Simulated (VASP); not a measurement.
These are LDA (Ceperley-Alder, Perdew-Zunger), VASP's LDA PAW potentials (set 64) (plane waves; VASP 6.6.1) values and carry that method's errors.

VASP ran on this input.

File KPOINTS:
```
Automatic mesh
0
Gamma
7 7 4
0 0 0
```

### INCAR
```
ISMEAR  =  0   ! Gaussian
PSTRESS  =  300   ! kbar
ENCUT  =  500   ! plane-wave cut-off (eV)
LMAXMIX  =  4
ISIF  =  3   ! ions, shape and volume
EDIFFG  =  -0.02
NSW  =  40
EDIFF  =  1E-6   ! SCF stop (eV)
SIGMA  =  0.05   ! width (eV)
LCHARG  =  .False.
LREAL  =  .False.
IBRION  =  2   ! conjugate gradients
NELM  =  100   ! most electronic steps
SYSTEM  =  CdS
PREC  =  Accurate
LASPH  =  .True.
LWAVE  =  .False.
ALGO  =  Normal   ! blocked Davidson
```

File POSCAR:
```
CdS
1.0
  1.8945246184  -3.2814113180   0.0000000000
  1.8945246184   3.2814113180   0.0000000000
  0.0000000000   0.0000000000   6.3828032510
Cd S
2 2
Cart
  1.8945246184  -1.0938059603   3.2267485706
  1.8945246184   1.0938059603   0.0353469451
  1.8945246184  -1.0938059603   5.5623715061
  1.8945246184   1.0938059603   2.3709698806
```

POTCAR, in this order: Cd S (LDA.64 set). Program: vasp_std.

What VASP printed:

OSZICAR:
```
...
DAV:   4    -0.131411868900E+02    0.60838E-02   -0.15252E-02  1230   0.108E+00    0.357E-01
DAV:   5    -0.131404446461E+02    0.74224E-03   -0.11674E-03  1308   0.327E-01    0.142E-01
DAV:   6    -0.131404224073E+02    0.22239E-04   -0.24656E-04  1206   0.159E-01    0.384E-02
DAV:   7    -0.131404228942E+02   -0.48693E-06   -0.15553E-05  1188   0.326E-02    0.275E-02
DAV:   8    -0.131404222944E+02    0.59978E-06   -0.31451E-06  1012   0.105E-02
   9 F= 0.75608981E+00 E0= 0.75608981E+00  d E =-.222077E-01
       N       E                     dE             d eps       ncg     rms          rms(c)
DAV:   1    -0.138973263343E+02   -0.75690E+00   -0.95828E+01  1056   0.693E+01    0.526E+00
DAV:   2    -0.132305852799E+02    0.66674E+00   -0.18943E+00  1284   0.119E+01    0.291E+00
DAV:   3    -0.130307958671E+02    0.19979E+00   -0.41468E-01  1194   0.498E+00    0.142E+00
DAV:   4    -0.130083120390E+02    0.22484E-01   -0.53182E-02  1242   0.205E+00    0.778E-01
DAV:   5    -0.130041271554E+02    0.41849E-02   -0.57374E-03  1238   0.722E-01    0.318E-01
DAV:   6    -0.130039810144E+02    0.14614E-03   -0.12978E-03  1218   0.364E-01    0.890E-02
DAV:   7    -0.130039851280E+02   -0.41136E-05   -0.85499E-05  1170   0.741E-02    0.557E-02
DAV:   8    -0.130039821929E+02    0.29352E-05   -0.11017E-05  1222   0.202E-02    0.126E-02
DAV:   9    -0.130039821839E+02    0.89790E-08   -0.19663E-06   960   0.787E-03
  10 F= 0.74782241E+00 E0= 0.74782241E+00  d E =-.304751E-01
       N       E                     dE             d eps       ncg     rms          rms(c)
DAV:   1    -0.132873050474E+02   -0.28332E+00   -0.22672E+01  1056   0.346E+01    0.280E+00
DAV:   2    -0.131353119558E+02    0.15199E+00   -0.41748E-01  1278   0.669E+00    0.138E+00
DAV:   3    -0.130905082260E+02    0.44804E-01   -0.84298E-02  1188   0.223E+00    0.695E-01
DAV:   4    -0.130829174558E+02    0.75908E-02   -0.12642E-02  1242   0.101E+00    0.307E-01
DAV:   5    -0.130823236800E+02    0.59378E-03   -0.15341E-03  1228   0.425E-01    0.119E-01
DAV:   6    -0.130823179829E+02    0.56971E-05   -0.29583E-04  1194   0.207E-01    0.394E-02
DAV:   7    -0.130823172169E+02    0.76595E-06   -0.93448E-06  1218   0.254E-02
  11 F= 0.74646365E+00 E0= 0.74646365E+00  d E =-.318338E-01
       N       E                     dE             d eps       ncg     rms          rms(c)
DAV:   1    -0.130780676057E+02    0.42504E-02   -0.14144E+00  1056   0.850E+00    0.664E-01
DAV:   2    -0.130683329092E+02    0.97347E-02   -0.25828E-02  1278   0.155E+00    0.346E-01
DAV:   3    -0.130654166541E+02    0.29163E-02   -0.59299E-03  1200   0.602E-01    0.169E-01
DAV:   4    -0.130650410636E+02    0.37559E-03   -0.80593E-04  1230   0.257E-01    0.829E-02
DAV:   5    -0.130649952328E+02    0.45831E-04   -0.89392E-05  1226   0.101E-01    0.356E-02
DAV:   6    -0.130649938199E+02    0.14129E-05   -0.19153E-05  1212   0.481E-02    0.105E-02
DAV:   7    -0.130649938173E+02    0.26280E-08   -0.95682E-07   594   0.815E-03
  12 F= 0.74562812E+00 E0= 0.74562812E+00  d E =-.326694E-01
       N       E                     dE             d eps       ncg     rms          rms(c)
DAV:   1    -0.130579529704E+02    0.70408E-02   -0.96002E-02  1056   0.218E+00    0.142E-01
DAV:   2    -0.130576351131E+02    0.31786E-03   -0.15539E-03  1314   0.390E-01    0.678E-02
DAV:   3    -0.130575534664E+02    0.81647E-04   -0.16244E-04  1206   0.112E-01    0.415E-02
DAV:   4    -0.130575356777E+02    0.17789E-04   -0.22916E-05  1254   0.459E-02    0.147E-02
DAV:   5    -0.130575340375E+02    0.16402E-05   -0.46325E-06  1164   0.243E-02    0.587E-03
DAV:   6    -0.130575340519E+02   -0.14466E-07   -0.64234E-07   552   0.913E-03
  13 F= 0.74484999E+00 E0= 0.74484999E+00  d E =-.778130E-03
       N       E                     dE             d eps       ncg     rms          rms(c)
DAV:   1    -0.130380253168E+02    0.19509E-01   -0.86392E-01  1056   0.653E+00    0.428E-01
DAV:   2    -0.130351546324E+02    0.28707E-02   -0.14014E-02  1306   0.116E+00    0.203E-01
DAV:   3    -0.130344265450E+02    0.72809E-03   -0.14760E-03  1200   0.338E-01    0.125E-01
DAV:   4    -0.130342691508E+02    0.15739E-03   -0.20205E-04  1254   0.137E-01    0.451E-02
DAV:   5    -0.130342534507E+02    0.15700E-04   -0.42552E-05  1230   0.736E-02    0.176E-02
DAV:   6    -0.130342536113E+02   -0.16063E-06   -0.62146E-06  1110   0.276E-02
  14 F= 0.74332951E+00 E0= 0.74332951E+00  d E =-.229861E-02
       N       E                     dE             d eps       ncg     rms          rms(c)
DAV:   1    -0.129984456842E+02    0.35808E-01   -0.34601E+00  1056   0.130E+01    0.868E-01
DAV:   2    -0.129868456338E+02    0.11600E-01   -0.56850E-02  1328   0.231E+00    0.406E-01
DAV:   3    -0.129839576179E+02    0.28880E-02   -0.59161E-03  1200   0.680E-01    0.251E-01
DAV:   4    -0.129833346451E+02    0.62297E-03   -0.80310E-04  1254   0.275E-01    0.919E-02
DAV:   5    -0.129832694549E+02    0.65190E-04   -0.17013E-04  1230   0.147E-01    0.352E-02
DAV:   6    -0.129832701492E+02   -0.69423E-06   -0.24636E-05  1164   0.543E-02    0.157E-02
DAV:   7    -0.129832701106E+02    0.38546E-07   -0.48122E-07   630   0.825E-03
  15 F= 0.74432101E+00 E0= 0.74432101E+00  d E =-.130711E-02
       N       E                     dE             d eps       ncg     rms          rms(c)
DAV:   1    -0.130263772934E+02   -0.43107E-01   -0.16489E+00  1056   0.910E+00    0.601E-01
DAV:   2    -0.130208440497E+02    0.55332E-02   -0.26839E-02  1320   0.167E+00    0.281E-01
DAV:   3    -0.130194650858E+02    0.13790E-02   -0.27525E-03  1200   0.460E-01    0.174E-01
DAV:   4    -0.130191549546E+02    0.31013E-03   -0.38737E-04  1248   0.187E-01    0.604E-02
DAV:   5    -0.130191271997E+02    0.27755E-04   -0.80726E-05  1236   0.102E-01    0.238E-02
DAV:   6    -0.130191274507E+02   -0.25098E-06   -0.12512E-05  1140   0.399E-02    0.107E-02
DAV:   7    -0.130191274330E+02    0.17718E-07   -0.19565E-07   570   0.566E-03
  16 F= 0.74303607E+00 E0= 0.74303607E+00  d E =-.259205E-02
       N       E                     dE             d eps       ncg     rms          rms(c)
DAV:   1    -0.130181595412E+02    0.96791E-03   -0.13133E-03  1056   0.255E-01    0.168E-02
DAV:   2    -0.130181551022E+02    0.44390E-05   -0.21360E-05  1328   0.461E-02    0.803E-03
DAV:   3    -0.130181539858E+02    0.11164E-05   -0.20148E-06   650   0.131E-02    0.513E-03
DAV:   4    -0.130181537514E+02    0.23439E-06   -0.61067E-07   552   0.786E-03
  17 F= 0.74303551E+00 E0= 0.74303551E+00  d E =-.259261E-02
       N       E                     dE             d eps       ncg     rms          rms(c)
DAV:   1    -0.130113554664E+02    0.67985E-02   -0.46318E-03  1134   0.669E-01    0.760E-02
DAV:   2    -0.130112649173E+02    0.90549E-04   -0.30578E-04  1254   0.244E-01    0.399E-02
DAV:   3    -0.130112543329E+02    0.10584E-04   -0.28247E-05  1282   0.494E-02    0.307E-02
DAV:   4    -0.130112512594E+02    0.30735E-05   -0.43527E-06  1128   0.209E-02    0.486E-03
DAV:   5    -0.130112508633E+02    0.39611E-06   -0.15915E-06   564   0.190E-02
  18 F= 0.74294176E+00 E0= 0.74294176E+00  d E =-.937475E-04
       N       E                     dE             d eps       ncg     rms          rms(c)
DAV:   1    -0.129974869267E+02    0.13764E-01   -0.19405E-02  1146   0.138E+00    0.155E-01
DAV:   2    -0.129971091566E+02    0.37777E-03   -0.12772E-03  1248   0.498E-01    0.809E-02
DAV:   3    -0.129970649621E+02    0.44194E-04   -0.11745E-04  1274   0.101E-01    0.625E-02
DAV:   4    -0.129970520790E+02    0.12883E-04   -0.18158E-05  1194   0.429E-02    0.994E-03
DAV:   5    -0.129970504642E+02    0.16147E-05   -0.70364E-06  1116   0.387E-02    0.558E-03
DAV:   6    -0.129970505185E+02   -0.54276E-07   -0.85301E-07   546   0.785E-03
  19 F= 0.74285462E+00 E0= 0.74285462E+00  d E =-.180893E-03
```

File OUTCAR:
```
------------------------ aborting loop because EDIFF is reached ----------------------------------------
  FORCE on cell =-STRESS in cart. coord.  units (eV):
  Direction    XX          YY          ZZ          XY          YZ          ZX
  --------------------------------------------------------------------------------------
  Total       13.7710807     13.7708497     13.6867850      0.0000000      0.0000000      0.0000000
  in kB      300.6806945    300.6756496    298.8401628      0.0000000      0.0000000      0.0000000
  external PRESSURE =       0.0655023 kB  Pullay stress =     300.0000000 kB
  volume of cell :       73.38
      direct lattice vectors                 reciprocal lattice vectors
     1.776613010 -3.077158184  0.000000000     0.281434391 -0.162487584  0.000000000
     1.776613010  3.077158184  0.000000000     0.281434391  0.162487584  0.000000000
     0.000000000  0.000000000  6.711203474     0.000000000  0.000000000  0.149004572
  FREE ENERGIE OF THE ION-ELECTRON SYSTEM (eV)
  ---------------------------------------------------
  free  energy   TOTEN  =       -12.9970505185 eV

  energy  without entropy=      -12.9970505185  energy(sigma->0) =      -12.99705052
  enthalpy is  TOTEN    =         0.7428546187 eV   P V=       13.7399051372

 reached required accuracy - stopping structural energy minimisation
```
(Selected blocks of OUTCAR.)

File CONTCAR:
```
CdS
   1.00000000000000
     1.7766130098979802   -3.0771581836320925    0.0000000000000000
     1.7766130098979802    3.0771581836320925    0.0000000000000000
     0.0000000000000000    0.0000000000000000    6.7112034737032218
  Cd              S
     2     2
Direct
     0.6666669999999968    0.3333330000000032    0.5201913028698338
     0.3333330000000032    0.6666669999999968    0.0201913028698340
     0.6666669999999968    0.3333330000000032    0.8568086971301686
     0.3333330000000032    0.6666669999999968    0.3568086971301684
```

Energy and stress use the plane-wave basis of the starting cell.

The compound is CdS in the wurtzite structure. This run relaxes it under an external pressure of 30 GPa. Real CdS turns to rock salt far below that pressure, so the compressed wurtzite cell is hypothetical. Symmetry was kept, so distortions that lower it aren't found.
